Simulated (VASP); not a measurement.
Level of theory: PBE GGA, VASP's PBE PAW potentials (set 64) (plane waves; VASP 6.6.1).

Input for VASP

**KPOINTS**
```
Automatic mesh
0
Gamma
1 1 1
```

### POSCAR
```
CaMg31O32
1
    8.4869590160     0.0000000000     0.0000000000
    0.0000000000     8.4869590160    -0.0000000000
   -0.0000000000    -0.0000000000     8.4869590160
Mg O Ca
31 32 1
Direct
  0.5000000000   0.0000000000   0.0000000000
  0.7500000000   0.2500000000   0.0000000000
  0.7500000000   0.0000000000   0.2500000000
  0.0000000000   0.0000000000   0.0000000000
  0.2500000000   0.2500000000   0.0000000000
  0.5000000000   0.5000000000   0.0000000000
  0.7500000000   0.7500000000   0.0000000000
  0.2500000000   0.0000000000   0.2500000000
  0.4971150000   0.2448860000   0.2550740000
  0.7487060000   0.4985600000   0.2518000000
  0.5000000000   0.0000000000   0.5000000000
  0.7532020000   0.2477670000   0.5056790000
  0.7500000000   0.0000000000   0.7500000000
  0.0000000000   0.5000000000   0.0000000000
  0.2500000000   0.7500000000   0.0000000000
  0.0000000000   0.2500000000   0.2500000000
  0.2463090000   0.5026630000   0.2513950000
  0.5010010000   0.7512370000   0.2477060000
  0.0000000000   0.0000000000   0.5000000000
  0.2547160000   0.2490520000   0.5006190000
  0.7445650000   0.7479980000   0.4992230000
  0.2500000000   0.0000000000   0.7500000000
  0.5021870000   0.2450210000   0.7500740000
  0.7463280000   0.5042800000   0.7494440000
  0.0000000000   0.7500000000   0.2500000000
  0.0000000000   0.5000000000   0.5000000000
  0.2521880000   0.7547220000   0.4979510000
  0.0000000000   0.2500000000   0.7500000000
  0.2553360000   0.4962920000   0.7554160000
  0.5042320000   0.7488460000   0.7551470000
  0.0000000000   0.7500000000   0.7500000000
  0.7500000000   0.2500000000   0.2500000000
  0.0000000000   0.5000000000   0.2500000000
  0.0000000000   0.2500000000   0.5000000000
  0.2500000000   0.2500000000   0.2500000000
  0.4986660000   0.4980460000   0.2501570000
  0.7500000000   0.7500000000   0.2500000000
  0.0000000000   0.0000000000   0.2500000000
  0.4949630000   0.2444420000   0.4958720000
  0.7505540000   0.5055500000   0.5047190000
  0.0000000000   0.7500000000   0.5000000000
  0.7500000000   0.2500000000   0.7500000000
  0.0000000000   0.5000000000   0.7500000000
  0.0000000000   0.2500000000   0.0000000000
  0.2500000000   0.7500000000   0.2500000000
  0.5000000000   0.0000000000   0.2500000000
  0.2513970000   0.4972140000   0.5020760000
  0.5012560000   0.7522670000   0.5004790000
  0.7500000000   0.0000000000   0.5000000000
  0.2500000000   0.2500000000   0.7500000000
  0.5014420000   0.5055630000   0.7519670000
  0.7500000000   0.7500000000   0.7500000000
  0.0000000000   0.0000000000   0.7500000000
  0.5000000000   0.2500000000   0.0000000000
  0.7500000000   0.5000000000   0.0000000000
  0.0000000000   0.7500000000   0.0000000000
  0.2500000000   0.0000000000   0.5000000000
  0.2500000000   0.7500000000   0.7500000000
  0.5000000000   0.0000000000   0.7500000000
  0.2500000000   0.5000000000   0.0000000000
  0.5000000000   0.7500000000   0.0000000000
  0.7500000000   0.0000000000   0.0000000000
  0.2500000000   0.0000000000   0.0000000000
  0.4993690000   0.4967270000   0.5045810000
```

**INCAR**
```
SYSTEM  =  CaMg31O32
PREC  =  Normal; ENCUT  =  400; LREAL  =  Auto
LASPH  =  .TRUE.; ISYM  =  0; NELECT  =  262.0
EDIFF  =  1E-5; NELM  =  100; NELMIN  =  4
ALGO  =  Fast
ISMEAR  =  0; SIGMA  =  0.05
GGA  =  PE
IBRION  =  2; NSW  =  60; ISIF  =  2
EDIFFG  =  -0.03
LWAVE  =  .FALSE.; LCHARG  =  .FALSE.
```

POTCAR, in this order: Mg O Ca_sv (PBE.64 set). Program: vasp_gam.

Output

File OSZICAR:
```
       N       E                     dE             d eps       ncg     rms          rms(c)
DAV:   1     0.241361469336E+04    0.24136E+04   -0.12684E+05   336   0.127E+03
DAV:   2    -0.149433551127E+03   -0.25630E+04   -0.24551E+04   464   0.338E+02
DAV:   3    -0.423966497612E+03   -0.27453E+03   -0.27218E+03   384   0.120E+02
DAV:   4    -0.430944840598E+03   -0.69783E+01   -0.69609E+01   432   0.192E+01
DAV:   5    -0.431037438896E+03   -0.92598E-01   -0.92549E-01   440   0.205E+00    0.382E+01
RMM:   6    -0.386167977973E+03    0.44869E+02   -0.20312E+02   328   0.291E+01    0.118E+01
RMM:   7    -0.386633365618E+03   -0.46539E+00   -0.13910E+01   332   0.698E+00    0.793E+00
RMM:   8    -0.386439513809E+03    0.19385E+00   -0.15282E+00   333   0.374E+00    0.162E+00
RMM:   9    -0.386446707909E+03   -0.71941E-02   -0.26547E-01   334   0.130E+00    0.624E-01
RMM:  10    -0.386450575869E+03   -0.38680E-02   -0.70965E-02   354   0.554E-01    0.348E-01
RMM:  11    -0.386454023338E+03   -0.34475E-02   -0.25323E-02   353   0.307E-01    0.216E-01
RMM:  12    -0.386454695827E+03   -0.67249E-03   -0.47834E-03   378   0.151E-01    0.100E-01
RMM:  13    -0.386454997985E+03   -0.30216E-03   -0.18973E-03   414   0.913E-02    0.603E-02
RMM:  14    -0.386455076145E+03   -0.78161E-04   -0.51331E-04   479   0.411E-02    0.374E-02
RMM:  15    -0.386455086448E+03   -0.10303E-04   -0.28229E-04   445   0.329E-02    0.525E-03
RMM:  16    -0.386455095742E+03   -0.92942E-05   -0.10016E-04   378   0.158E-02    0.541E-03
RMM:  17    -0.386455096592E+03   -0.85038E-06   -0.14151E-05   236   0.859E-03
   1 F= -.38645510E+03 E0= -.38641684E+03  d E =-.386455E+03
       N       E                     dE             d eps       ncg     rms          rms(c)
DAV:   1    -0.386594456972E+03   -0.13936E+00   -0.28693E+02   352   0.456E+01    0.256E+00
RMM:   2    -0.387164967856E+03   -0.57051E+00   -0.69612E+00   332   0.625E+00    0.115E+00
RMM:   3    -0.387168215423E+03   -0.32476E-02   -0.55681E-01   337   0.183E+00    0.851E-01
RMM:   4    -0.387144626719E+03    0.23589E-01   -0.18158E-01   338   0.983E-01    0.262E-01
RMM:   5    -0.387145959519E+03   -0.13328E-02   -0.30162E-02   402   0.378E-01    0.161E-01
RMM:   6    -0.387146464560E+03   -0.50504E-03   -0.99184E-03   424   0.190E-01    0.107E-01
RMM:   7    -0.387146615715E+03   -0.15115E-03   -0.26414E-03   495   0.821E-02    0.640E-02
RMM:   8    -0.387146670221E+03   -0.54506E-04   -0.94772E-04   493   0.487E-02    0.234E-02
RMM:   9    -0.387146705937E+03   -0.35716E-04   -0.36134E-04   444   0.277E-02    0.117E-02
RMM:  10    -0.387146719000E+03   -0.13063E-04   -0.13582E-04   351   0.172E-02    0.814E-03
RMM:  11    -0.387146723481E+03   -0.44814E-05   -0.51992E-05   300   0.118E-02
   2 F= -.38714672E+03 E0= -.38710821E+03  d E =-.691627E+00
       N       E                     dE             d eps       ncg     rms          rms(c)
DAV:   1    -0.387148825958E+03   -0.21070E-02   -0.37266E+00   400   0.514E+00    0.279E-01
RMM:   2    -0.387153993208E+03   -0.51672E-02   -0.69374E-02   331   0.643E-01    0.120E-01
RMM:   3    -0.387153801190E+03    0.19202E-03   -0.55873E-03   337   0.187E-01    0.801E-02
RMM:   4    -0.387153608548E+03    0.19264E-03   -0.18767E-03   340   0.917E-02    0.236E-02
RMM:   5    -0.387153639168E+03   -0.30620E-04   -0.38129E-04   393   0.373E-02    0.153E-02
RMM:   6    -0.387153647371E+03   -0.82025E-05   -0.88878E-05   294   0.150E-02
   3 F= -.38715365E+03 E0= -.38711512E+03  d E =-.698551E+00
       N       E                     dE             d eps       ncg     rms          rms(c)
DAV:   1    -0.387202122468E+03   -0.48483E-01   -0.12851E+01   336   0.102E+01    0.567E-01
RMM:   2    -0.387226183341E+03   -0.24061E-01   -0.28657E-01   329   0.146E+00    0.257E-01
RMM:   3    -0.387225440766E+03    0.74258E-03   -0.17942E-02   355   0.396E-01    0.174E-01
RMM:   4    -0.387224539436E+03    0.90133E-03   -0.53931E-03   366   0.176E-01    0.453E-02
RMM:   5    -0.387224618358E+03   -0.78923E-04   -0.11634E-03   406   0.735E-02    0.210E-02
RMM:   6    -0.387224659098E+03   -0.40740E-04   -0.39026E-04   447   0.327E-02    0.131E-02
RMM:   7    -0.387224671154E+03   -0.12056E-04   -0.10915E-04   308   0.162E-02    0.470E-03
RMM:   8    -0.387224676112E+03   -0.49578E-05   -0.43292E-05   282   0.101E-02
   4 F= -.38722468E+03 E0= -.38718612E+03  d E =-.710287E-01
       N       E                     dE             d eps       ncg     rms          rms(c)
DAV:   1    -0.387227740135E+03   -0.30690E-02   -0.25512E+00   360   0.456E+00    0.253E-01
RMM:   2    -0.387232519472E+03   -0.47793E-02   -0.56942E-02   328   0.646E-01    0.113E-01
RMM:   3    -0.387232377829E+03    0.14164E-03   -0.36342E-03   357   0.177E-01    0.765E-02
RMM:   4    -0.387232207964E+03    0.16987E-03   -0.10894E-03   380   0.787E-02    0.199E-02
RMM:   5    -0.387232227899E+03   -0.19936E-04   -0.26358E-04   419   0.336E-02    0.930E-03
RMM:   6    -0.387232236474E+03   -0.85747E-05   -0.78648E-05   319   0.148E-02
   5 F= -.38723224E+03 E0= -.38719367E+03  d E =-.785891E-01
       N       E                     dE             d eps       ncg     rms          rms(c)
DAV:   1    -0.387236272175E+03   -0.40443E-02   -0.16752E+00   336   0.383E+00    0.216E-01
RMM:   2    -0.387239536816E+03   -0.32646E-02   -0.39070E-02   328   0.555E-01    0.887E-02
RMM:   3    -0.387239485020E+03    0.51795E-04   -0.26304E-03   347   0.155E-01    0.598E-02
RMM:   4    -0.387239389417E+03    0.95603E-04   -0.75992E-04   353   0.679E-02    0.119E-02
RMM:   5    -0.387239403222E+03   -0.13805E-04   -0.14406E-04   375   0.260E-02    0.799E-03
RMM:   6    -0.387239407088E+03   -0.38656E-05   -0.38793E-05   250   0.109E-02
   6 F= -.38723941E+03 E0= -.38720084E+03  d E =-.717061E-02
       N       E                     dE             d eps       ncg     rms          rms(c)
DAV:   1    -0.387239575031E+03   -0.17181E-03   -0.31720E-01   352   0.167E+00    0.954E-02
RMM:   2    -0.387240202799E+03   -0.62777E-03   -0.75321E-03   330   0.243E-01    0.389E-02
RMM:   3    -0.387240196795E+03    0.60042E-05   -0.54628E-04   356   0.688E-02    0.263E-02
RMM:   4    -0.387240180114E+03    0.16682E-04   -0.15766E-04   357   0.300E-02    0.529E-03
RMM:   5    -0.387240183518E+03   -0.34048E-05   -0.34817E-05   248   0.118E-02
   7 F= -.38724018E+03 E0= -.38720162E+03  d E =-.794704E-02
       N       E                     dE             d eps       ncg     rms          rms(c)
DAV:   1    -0.387241130708E+03   -0.95059E-03   -0.70109E-01   344   0.240E+00    0.124E-01
RMM:   2    -0.387242360716E+03   -0.12300E-02   -0.14109E-02   328   0.327E-01    0.511E-02
RMM:   3    -0.387242346867E+03    0.13849E-04   -0.92221E-04   347   0.887E-02    0.352E-02
RMM:   4    -0.387242310543E+03    0.36324E-04   -0.24694E-04   354   0.386E-02    0.692E-03
RMM:   5    -0.387242316067E+03   -0.55247E-05   -0.56051E-05   269   0.152E-02
   8 F= -.38724232E+03 E0= -.38720375E+03  d E =-.213255E-02
```

OUTCAR:
```
------------------------ aborting loop because EDIFF is reached ----------------------------------------
  FORCE on cell =-STRESS in cart. coord.  units (eV):
  Direction    XX          YY          ZZ          XY          YZ          ZX
  --------------------------------------------------------------------------------------
  Total      -22.6293780    -22.6276687    -22.6459253      0.0016065      0.0007100     -0.0024646
  in kB      -59.3098580    -59.3053782    -59.3532272      0.0042105      0.0018609     -0.0064594
  external PRESSURE =     -59.3228211 kB  Pullay stress =       0.0000000 kB
  volume of cell :      611.30
      direct lattice vectors                 reciprocal lattice vectors
     8.486959016  0.000000000  0.000000000     0.117827834  0.000000000  0.000000000
     0.000000000  8.486959016  0.000000000     0.000000000  0.117827834  0.000000000
     0.000000000  0.000000000  8.486959016     0.000000000  0.000000000  0.117827834
  FREE ENERGIE OF THE ION-ELECTRON SYSTEM (eV)
  ---------------------------------------------------
  free  energy   TOTEN  =      -387.2423160674 eV

  energy  without entropy=     -387.1651851274  energy(sigma->0) =     -387.20375060

 reached required accuracy - stopping structural energy minimisation
```
(Selected blocks of OUTCAR.)

### CONTCAR
```
CaMg31O32
   1.00000000000000
     8.4869590160000001    0.0000000000000000    0.0000000000000000
     0.0000000000000000    8.4869590160000001    0.0000000000000000
     0.0000000000000000    0.0000000000000000    8.4869590160000001
  Mg              O               Ca
    31    32     1
Direct
     0.5000944869360884    0.9997806281861775    0.0003480258462373
     0.7503642401068398    0.2496524197088719    0.0004380136520845
     0.7502860137590796    0.0000374057724588    0.2499097077363677
     0.0000024463419177    0.0000363376385965    0.0000873302657194
     0.2496599275259478    0.2495305347562572    0.0004640948811037
     0.5000639644549055    0.4996780110999461    0.0008227124481656
     0.7505050315677269    0.7503738364714817    0.0005908352043129
     0.2494082780872032    0.9996568073506916    0.2497736001579651
     0.4998278705568094    0.2467617399211480    0.2478285478835931
     0.7527407137213823    0.4998065165448970    0.2479831278483782
     0.5000712703005006    0.9996126336767667    0.5002165380015299
     0.7529087583408466    0.2470170841637415    0.5005975967862184
     0.7506894335424992    0.9999059368514722    0.7506875227130778
     0.0000260934063780    0.5000222444433619    0.0005303527147862
     0.2496104185491897    0.7502351884673409    0.0004251052485593
     0.9998552508716676    0.2497181396374895    0.2500687299115190
     0.2469864605682716    0.4998427508125808    0.2478495863970115
     0.4998755004149523    0.7524198855420693    0.2475224767262519
     0.0000714254386033    0.9998933346043861    0.5001223706786784
     0.2470988580060596    0.2468039451173804    0.5004605804699541
     0.7528164233826340    0.7527580626840733    0.5002803419465984
     0.2498004147650286    0.9999149784514995    0.7506275881344547
     0.5002670851578210    0.2467074863296707    0.7533689561363589
     0.7528838999701691    0.5001724618914448    0.7535793353478346
     0.9998843129735998    0.7501966441998041    0.2499574629709826
     0.0000290215878240    0.5001221997166126    0.5007692702389207
     0.2474428489023784    0.7525980841398503    0.5002783702379009
     0.0001986753904223    0.2497720817449488    0.7507526488439548
     0.2475551096487619    0.4999113503897537    0.7535876661194835
     0.5002469638697941    0.7526911536359925    0.7535089896911962
     0.0003403172712089    0.7503344967054426    0.7505208699101638
     0.7497055737332938    0.2501196505234455    0.2508325325718301
     0.9998747046791895    0.4999504025597751    0.2485646643862741
     0.0000571449296168    0.2479270202211550    0.5005278075059834
     0.2500130613838739    0.2499800158815609    0.2506662111704902
     0.4998124750448672    0.4995489306066938    0.2381198581264504
     0.7497467510714174    0.7496574057147387    0.2505764055187796
     0.9998105538056892    0.9999533013899821    0.2496605625963210
     0.5000787897585055    0.2367236686326879    0.5005931417740610
     0.7628418756277630    0.5000478666335807    0.5007549166073810
     0.0001375011485186    0.7519419395352480    0.5002846406045420
     0.7499468931344223    0.2501966004383494    0.7502529101432434
     0.0002784614838697    0.5000850741217903    0.7525542511765067
     0.9999253174325847    0.2496110676432754    0.0002996775578134
     0.2500189278216145    0.7495999764520094    0.2505068434972523
     0.4999015205896349    0.9997548227212885    0.2483138974935397
     0.2372712699583956    0.4998774155222560    0.5006566762105409
     0.5000522736614526    0.7623291608587418    0.5003068696253846
     0.7521225915769923    0.9997726439287180    0.5002238097052005
     0.2505451258589302    0.2501037018463985    0.7502811508568410
     0.5002186856461993    0.4998965897709592    0.7636648361580214
     0.7500844427040042    0.7498040537875543    0.7502415478432577
     0.0002852955088072    0.0000227502560578    0.7505916519761511
     0.5000924013996997    0.2477033643844780    0.0006306368702199
     0.7520257390780816    0.4999124017951605    0.0007430224844246
     0.0000812384879595    0.7504412551596344    0.0002169902420559
     0.2480685181732449    0.9997202874101385    0.5002078463844516
     0.2504555424549911    0.7496619222677314    0.7501717010490700
     0.5002244448402189    0.9996058003603721    0.7523894109007133
     0.2480067876756903    0.4998886879089862    0.0006341117685649
     0.5000716742760931    0.7518095169039163    0.0005164706372712
     0.7506293753972525    0.0001309199608857    0.0003946163987130
     0.2494627065702851    0.9998784976941534    0.0001935103987995
     0.5000728196703224    0.4995119064520808    0.5008474646104927
```

OUTCAR:
```
 val. band max:        3.0009015122   @ k =   0.0000   0.0000   0.0000

 cond. band min:       7.7045374862   @ k =   0.0000   0.0000   0.0000


 Fermi energy:         3.0160166869

 k-point     1 :       0.0000    0.0000    0.0000
  band No.  band energies     occupation
      1     -33.4269      2.00000
      2     -15.2134      2.00000
      3     -15.2132      2.00000
      4     -15.2126      2.00000
      5     -14.1233      2.00000
      6     -13.4657      2.00000
      7     -13.4655      2.00000
      8     -13.3820      2.00000
      9     -13.3814      2.00000
     10     -13.3803      2.00000
     11     -13.3263      2.00000
     12     -13.0357      2.00000
     13     -13.0356      2.00000
     14     -13.0035      2.00000
     15     -13.0017      2.00000
     16     -13.0006      2.00000
     17     -12.9999      2.00000
     18     -12.9997      2.00000
     19     -12.9994      2.00000
     20     -12.9446      2.00000
     21     -12.9432      2.00000
     22     -12.9429      2.00000
     23     -12.9357      2.00000
     24     -12.8771      2.00000
     25     -12.7040      2.00000
     26     -12.7034      2.00000
     27     -12.7025      2.00000
     28     -12.6893      2.00000
     29     -12.6890      2.00000
     30     -12.6718      2.00000
     31     -12.6412      2.00000
     32     -12.6365      2.00000
     33     -12.6358      2.00000
     34     -12.2727      2.00000
     35     -12.2722      2.00000
     36     -12.2714      2.00000
     37      -1.4937      2.00000
     38      -1.4937      2.00000
     39      -1.4936      2.00000
     40      -1.3235      2.00000
     41      -0.8923      2.00000
     42      -0.8922      2.00000
     43      -0.8922      2.00000
     44      -0.4241      2.00000
     45      -0.4239      2.00000
     46      -0.4217      2.00000
     47      -0.4215      2.00000
     48      -0.4210      2.00000
     49      -0.4196      2.00000
     50      -0.4193      2.00000
     51      -0.4189      2.00000
...
```

At this cut-off the stress carries a Pulay error, which pulls relaxed volumes low. The cell is charged, with a uniform compensating background, and its energy and pressure are not corrected for this. The supercell is sampled at Γ alone, which is coarse: total energies, pressure and levels can be off, energies of defects by several tenths of an eV.

The cell is a supercell with a defect, built from MgO (rock salt): Ca_Mg, charge +2. Ca has the same valence as Mg, so this is no true charge state of the defect: the two missing electrons come from the top of the valence band, where three nearly degenerate levels are left partly filled. The run is not spin-polarised, so no state with unpaired spins was tried.
